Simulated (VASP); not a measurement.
# Settings for TiPd₂: self-consistent run

TiPd₂, P1 (no. 1), 24 atoms in the cell. PBEsol; PAW potentials Pd, Ti_sv (PBE set). VASP 6.6.1.

Wanted: energy within 2 meV/atom; forces within 0.01 eV/Å.

What the run is for: forces in a large cell; Cell repeated: 2 × 2 × 2.

POSCAR:
```
TiPd2
1.0
   -3.0924632600      3.4149115200      8.6511216400
    3.0924632600     -3.4149115200      8.6511216400
    3.0924632600      3.4149115200     -8.6511216400
Pd Ti
16 8
Direct
    0.1615720000      0.1777950000     -0.0003170000
    0.1683730000      0.1708770000      0.5015920000
    0.1673020000      0.6673860000     -0.0038030000
    0.1776790000      0.6718700000      0.5097580000
    0.6758540000      0.1624160000     -0.0034620000
    0.6647590000      0.1686490000      0.4878470000
    0.6706250000      0.6742450000     -0.0009080000
    0.6698040000      0.6751800000      0.5009140000
    0.3271600000      0.3331370000      0.0023450000
    0.3306470000      0.3288480000      0.5058390000
    0.3334910000      0.8288320000     -0.0001130000
    0.3308070000      0.8244210000      0.5023140000
    0.8298220000      0.3323140000      0.0058550000
    0.8295330000      0.3378680000      0.5064520000
    0.8343780000      0.8320640000      0.0114680000
    0.8299820000      0.8315800000      0.5061540000
    0.0025320000     -0.0033670000      0.0007350000
    0.0016290000     -0.0045500000      0.4870210000
   -0.0045810000      0.5005500000     -0.0104800000
   -0.0043690000      0.4929330000      0.4901550000
    0.5037510000     -0.0101700000     -0.0063670000
    0.4956520000     -0.0035770000      0.4950120000
    0.5053120000      0.5031800000      0.0041350000
    0.4966580000      0.4919410000      0.4939870000
```

The series start from Plane-wave cutoff (eV): 320; Projection operators (LREAL): False; Precision mode (PREC): Normal; Parallel layout: defaults; Program: vasp_std; Electronic algorithm: ALGO=Normal; Electronic threshold (eV): 1e-5. Each series keeps the choices made before it, and each single choice may use up half of a tolerance.

## Plane-wave cutoff (eV)

| Plane-wave cutoff (eV) | Energy less reference (meV/atom) | Forces, largest deviation (eV/Å) | SCF iterations |
|---|---|---|---|
| 250 | 4.1 | 0.023 | 20 |
| 280 | -2.2 | 0.012 | 21 |
| 320 | 0.9 | 0.008 | 20 |
| 360 | 2.6 | 0.010 | 20 |
| 440 | 0.7 | 0.002 | 21 |
| 550 (reference) | 0.0 | 0.000 | 21 |

## Projection operators (LREAL)

| Projection operators (LREAL) | Energy less reference (meV/atom) | Forces, largest deviation (eV/Å) | SCF iterations | Time (s) |
|---|---|---|---|---|
| False | 0.0 | 0.000 | 21 | 30 |
| Auto, ROPT -0.0001 | -0.1 | 0.001 | 21 | 47 |
| Auto, ROPT -0.00025 | -0.3 | 0.010 | 21 | 37 |
| Auto, ROPT -0.0005 | -0.4 | 0.010 | 21 | 45 |
| Auto, ROPT -0.001 | -0.7 | 0.038 | 21 | 42 |
| Auto, ROPT -0.002 | -2.5 | 0.038 | 21 | 38 |

## Precision mode (PREC)

| Precision mode (PREC) | Energy less reference (meV/atom) | Forces, largest deviation (eV/Å) | SCF iterations | Time (s) |
|---|---|---|---|---|
| SingleN | -1.2 | 0.010 | 21 | 30 |
| Normal | 0.0 | 0.001 | 21 | 30 |
| Accurate (reference) | 0.0 | 0.000 | 21 | 62 |

## Parallel layout

| Parallel layout | Energy less reference (meV/atom) | Forces, largest deviation (eV/Å) | SCF iterations | Time (s) |
|---|---|---|---|---|
| defaults | 0.0 | 0.000 | 21 | 30 |
| NCORE=2 | 0.0 | 0.001 | 21 | 29 |
| NCORE=4 | 0.0 | 0.000 | 21 | 27 |
| NCORE=8 | 0.0 | 0.000 | 21 | 29 |
| NPAR=2 | 0.0 | 0.000 | 21 | 32 |

## Program

| Program | Energy less reference (meV/atom) | Forces, largest deviation (eV/Å) | SCF iterations | Time (s) |
|---|---|---|---|---|
| vasp_std | 0.0 | 0.000 | 21 | 30 |
| vasp_gam | 0.0 | 0.001 | 20 | 22 |

## Electronic algorithm

| Electronic algorithm | Energy less reference (meV/atom) | Forces, largest deviation (eV/Å) | SCF iterations | Time (s) |
|---|---|---|---|---|
| ALGO=Normal | 0.0 | 0.000 | 21 | 30 |
| ALGO=Fast | 0.0 | 0.003 | 31 | 49 |
| ALGO=VeryFast | 0.0 | 0.002 | 48 | 61 |
| ALGO=All ISEARCH=1 | 0.0 | 0.008 | 51 | 71 |

## Electronic threshold (eV)

| Electronic threshold (eV) | Energy less reference (meV/atom) | Forces, largest deviation (eV/Å) | SCF iterations | Time (s) |
|---|---|---|---|---|
| 0.001 | 0.0 | 0.008 | 17 | 23 |
| 0.0001 | 0.0 | 0.002 | 19 | 24 |
| 1e-5 | 0.0 | 0.001 | 21 | 30 |
| 1e-6 | 0.0 | 0.000 | 22 | 33 |
| 1e-7 (reference) | 0.0 | 0.000 | 25 | 36 |

## Question

The rows run from the loosest to the tightest (no order: projection operators, parallel layout, program, electronic algorithm). For each series: choose the loosest value from which every tighter one stays within half of the tolerance; where there is no order, keep the first row unless others stay within half of the tolerance and take at least 30 % less time, and then take the fastest.

## Answer

- Plane-wave cutoff (eV): 440
- Projection operators (LREAL): False
- Precision mode (PREC): Normal
- Parallel layout: defaults
- Program: vasp_std
- Electronic algorithm: ALGO=Normal
- Electronic threshold (eV): 0.0001

## All choices together

| Input | Energy less reference (meV/atom) | Forces, largest deviation (eV/Å) |
|---|---|---|
| the program's defaults (naive) | -3.6 | 0.054 |
| chosen settings | 0.7 | 0.002 |
| reference settings throughout | 0.0 | 0.000 |

The tolerance is met.

## The input

INCAR:
```
SYSTEM = TiPd2
GGA = PS
ISMEAR = 1
SIGMA = 0.1
LWAVE = .FALSE.
LCHARG = .FALSE.
ISIF = 2
ISYM = 0
PREC = Normal
LASPH = .TRUE.
LREAL = .FALSE.
ALGO = Normal
EDIFF = 1E-4
NELM = 120
GGA_COMPAT = .FALSE.
ENCUT = 440
```

KPOINTS:
```
k-points
0
Gamma
  1 1 1
```

Commands:
```
cat potpaw_PBE.64/Pd/POTCAR potpaw_PBE.64/Ti_sv/POTCAR > POTCAR
mpirun -np 8 vasp_std > vasp.out
```

Limits: Only the k mesh 1 × 1 × 1 was run, so its error is untested.

The chosen input took VASP 6.6.1 24 s on 8 cores (Intel Xeon Platinum 8375C @ 2.90GHz (Ice Lake)), a shared host.

## An input that fails: Gamma-only program on a mesh of k points

VASP's message: You are using the Gamma-point-only version with more than one k-point or some other non-Gamma k-point.

k mesh: 1 × 1 × 1 becomes 2 × 2 × 2.

Changes against the starting input:
```
- NELM = 120
+ NELM = 69
- vasp_std
+ vasp_gam
(KPOINTS)
-k-points
+Automatic mesh
-  1 1 1
+  2 2 2
+  0 0 0
```
